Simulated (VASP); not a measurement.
These are r2SCAN+rVV10, VASP's PBE PAW potentials (set 64) (plane waves; VASP) values and carry that method's errors.

Input for VASP

**INCAR**
```
# general
SYSTEM   = CsPbCl3
PREC     = Accurate
ENCUT    = 520   # plane-wave cut-off (eV)
LREAL    = .FALSE.
LASPH    = .TRUE.   # aspherical one-centre terms

# electronic loop
EDIFF    = 1E-6   # SCF stop (eV)
NELM     = 100
ALGO     = Normal   # blocked Davidson
LMAXMIX  = 4   # l cut-off of mixed one-centre charges
LMIXTAU  = .TRUE.

# smearing
ISMEAR   = 0   # Gaussian
SIGMA    = 0.05

# functional
METAGGA  = R2SCAN
LUSE_VDW = .TRUE.
BPARAM   = 11.95
CPARAM   = 0.0093

# ions
IBRION   = 2
NSW      = 60
ISIF     = 3   # ions, shape and volume
EDIFFG   = -0.02   # ionic stop

# output
LWAVE    = .FALSE.
LCHARG   = .FALSE.
```

### KPOINTS
```
Automatic mesh
0
Gamma
4 4 4
0 0 0
```

POSCAR:
```
CsPbCl3
1
    5.6100000000     0.0000000000     0.0000000000
    0.0000000000     5.6100000000     0.0000000000
    0.0000000000     0.0000000000     5.6100000000
Cs Pb Cl
1 1 3
Direct
  0.0000000000   0.0000000000   0.0000000000
  0.5000000000   0.5000000000   0.5000000000
  0.5000000000   0.0000000000   0.5000000000
  0.0000000000   0.5000000000   0.5000000000
  0.5000000000   0.5000000000   0.0000000000
```

POTCAR, in this order: Cs_sv Pb_d Cl (PBE.64 set). Program: vasp_std.

What VASP printed:

### OUTCAR
```
 ion  position               nearest neighbor table
   1  0.000  0.000  0.000-
   2  0.500  0.500  0.500-   3 2.81   4 2.81   5 2.81   5 2.81   3 2.81   4 2.81
   3  0.500  0.000  0.500-   2 2.81   2 2.81
   4  0.000  0.500  0.500-   2 2.81   2 2.81
   5  0.500  0.500  0.000-   2 2.81   2 2.81
  LATTYP: Found a simple cubic cell.
 ALAT       =     5.6100000000
 Subroutine PRICEL returns:
 Original cell was already a primitive cell.
 Subroutine GETGRP returns: Found 48 space group operations
The static configuration has the point symmetry O_h .
The dynamic configuration has the point symmetry O_h .
 Subroutine INISYM returns: Found 48 space group operations
 Subroutine IBZKPT returns following result:
 Found     10 irreducible k-points:

 Following reciprocal coordinates:
            Coordinates               Weight
  0.000000  0.000000  0.000000      1.000000
  0.250000  0.000000  0.000000      6.000000
  0.500000  0.000000  0.000000      3.000000
  0.250000  0.250000  0.000000     12.000000
  0.500000  0.250000  0.000000     12.000000
  0.500000  0.500000  0.000000      3.000000
...
```

### OSZICAR
```
       N       E                     dE             d eps       ncg     rms          rms(c)
DAV:   1     0.323741074911E+03    0.32374E+03   -0.19856E+04   520   0.157E+03
DAV:   2    -0.689583363223E+02   -0.39270E+03   -0.38467E+03   664   0.355E+02
DAV:   3    -0.115851020882E+03   -0.46893E+02   -0.46463E+02   616   0.133E+02
DAV:   4    -0.117898394152E+03   -0.20474E+01   -0.20423E+01   712   0.350E+01
DAV:   5    -0.117951973356E+03   -0.53579E-01   -0.53549E-01   642   0.463E+00    0.554E+00
DAV:   6    -0.110619814677E+03    0.73322E+01   -0.37366E+00   680   0.294E+01    0.485E+00
DAV:   7    -0.105338157829E+03    0.52817E+01   -0.16141E+00   542   0.871E+00    0.181E+00
DAV:   8    -0.106526597803E+03   -0.11884E+01   -0.10344E+00   628   0.665E+00    0.137E+00
DAV:   9    -0.106326446666E+03    0.20015E+00   -0.46889E-01   544   0.630E+00    0.115E+00
DAV:  10    -0.106660445094E+03   -0.33400E+00   -0.30891E-01   560   0.552E+00    0.467E-01
DAV:  11    -0.106672302750E+03   -0.11858E-01   -0.69527E-02   688   0.213E+00    0.394E-01
DAV:  12    -0.106664677735E+03    0.76250E-02   -0.37352E-03   680   0.607E-01    0.293E-01
DAV:  13    -0.106670640188E+03   -0.59625E-02   -0.17517E-02   568   0.165E+00    0.123E-01
DAV:  14    -0.106672990003E+03   -0.23498E-02   -0.97045E-03   534   0.105E+00    0.107E-01
DAV:  15    -0.106673145087E+03   -0.15508E-03   -0.25778E-04   692   0.144E-01    0.104E-01
DAV:  16    -0.106675151530E+03   -0.20064E-02   -0.11422E-03   562   0.382E-01    0.319E-02
DAV:  17    -0.106674806429E+03    0.34510E-03   -0.62850E-04   600   0.226E-01    0.385E-02
DAV:  18    -0.106675720284E+03   -0.91385E-03   -0.34660E-04   540   0.209E-01    0.556E-03
DAV:  19    -0.106675694405E+03    0.25879E-04   -0.15286E-05   684   0.394E-02    0.103E-02
DAV:  20    -0.106675733406E+03   -0.39002E-04   -0.13880E-05   586   0.420E-02    0.526E-03
DAV:  21    -0.106675738258E+03   -0.48517E-05   -0.20285E-06   516   0.152E-02    0.267E-03
DAV:  22    -0.106675741380E+03   -0.31222E-05   -0.16414E-06   470   0.124E-02    0.357E-04
DAV:  23    -0.106675741683E+03   -0.30268E-06   -0.34174E-07   340   0.722E-03
   1 F= -.10667574E+03 E0= -.10667574E+03  d E =-.106676E+03
       N       E                     dE             d eps       ncg     rms          rms(c)
DAV:   1    -0.106713101458E+03   -0.37360E-01   -0.10934E+00   692   0.120E+01    0.115E+00
DAV:   2    -0.106682885057E+03    0.30216E-01   -0.64743E-02   664   0.282E+00    0.387E-01
DAV:   3    -0.106677546147E+03    0.53389E-02   -0.21191E-02   638   0.156E+00    0.157E-01
DAV:   4    -0.106677225802E+03    0.32034E-03   -0.31971E-03   656   0.613E-01    0.547E-02
DAV:   5    -0.106677840659E+03   -0.61486E-03   -0.11794E-03   520   0.346E-01    0.251E-02
DAV:   6    -0.106677873393E+03   -0.32734E-04   -0.52292E-04   520   0.229E-01    0.167E-02
DAV:   7    -0.106678008995E+03   -0.13560E-03   -0.25864E-04   520   0.152E-01    0.714E-03
DAV:   8    -0.106678052154E+03   -0.43159E-04   -0.35725E-05   528   0.558E-02    0.266E-03
DAV:   9    -0.106678054783E+03   -0.26292E-05   -0.66947E-06   562   0.252E-02    0.116E-03
DAV:  10    -0.106678057190E+03   -0.24062E-05   -0.21656E-06   440   0.165E-02    0.149E-03
DAV:  11    -0.106678058121E+03   -0.93156E-06   -0.38057E-07   330   0.834E-03
   2 F= -.10667806E+03 E0= -.10667806E+03  d E =-.231644E-02
```

File OUTCAR:
```
------------------------ aborting loop because EDIFF is reached ----------------------------------------
  FORCE on cell =-STRESS in cart. coord.  units (eV):
  Direction    XX          YY          ZZ          XY          YZ          ZX
  --------------------------------------------------------------------------------------
  Total        0.0428132      0.0428132      0.0428132      0.0000000      0.0000000     -0.0000000
  in kB        0.3842649      0.3842649      0.3842649      0.0000000      0.0000000     -0.0000000
  external PRESSURE =       0.3842649 kB  Pullay stress =       0.0000000 kB
  volume of cell :      178.51
      direct lattice vectors                 reciprocal lattice vectors
     5.630571943  0.000000000 -0.000000000     0.177601851 -0.000000000 -0.000000000
     0.000000000  5.630571943  0.000000000    -0.000000000  0.177601851  0.000000000
     0.000000000  0.000000000  5.630571943     0.000000000 -0.000000000  0.177601851
 POSITION                                       TOTAL-FORCE (eV/Angst)
 -----------------------------------------------------------------------------------
      0.00000      0.00000      0.00000         0.000000      0.000000      0.000000
      2.81529      2.81529      2.81529        -0.000000      0.000000      0.000000
      2.81529      0.00000      2.81529         0.000000      0.000000      0.000000
      0.00000      2.81529      2.81529        -0.000000      0.000000      0.000000
      2.81529      2.81529     -0.00000         0.000000      0.000000      0.000000
 -----------------------------------------------------------------------------------
    total drift:                                0.000000     -0.000000     -0.000000
  FREE ENERGIE OF THE ION-ELECTRON SYSTEM (eV)
  ---------------------------------------------------
  free  energy   TOTEN  =      -106.6780581211 eV

  energy  without entropy=     -106.6780581211  energy(sigma->0) =     -106.67805812

 reached required accuracy - stopping structural energy minimisation
```
(Selected blocks of OUTCAR.)

File CONTCAR:
```
CsPbCl3
   1.00000000000000
     5.6305719426535878    0.0000000000000000   -0.0000000000000000
     0.0000000000000000    5.6305719426535878    0.0000000000000000
     0.0000000000000000    0.0000000000000000    5.6305719426535878
  Cs              Pb              Cl
     1     1     3
Direct
     0.0000000000000000    0.0000000000000000    0.0000000000000000
     0.5000000000000000    0.5000000000000000    0.5000000000000000
     0.5000000000000000    0.0000000000000000    0.5000000000000000
     0.0000000000000000    0.5000000000000000    0.5000000000000000
     0.5000000000000000    0.5000000000000000    0.0000000000000000
```

The compound is CsPbCl3 in the cubic perovskite structure, the ideal cubic form; the compound distorts at low or room temperature. This run relaxes it. Symmetry was kept, so distortions that lower it aren't found. The start is an ideal cubic cell with a = 5.61 Å.
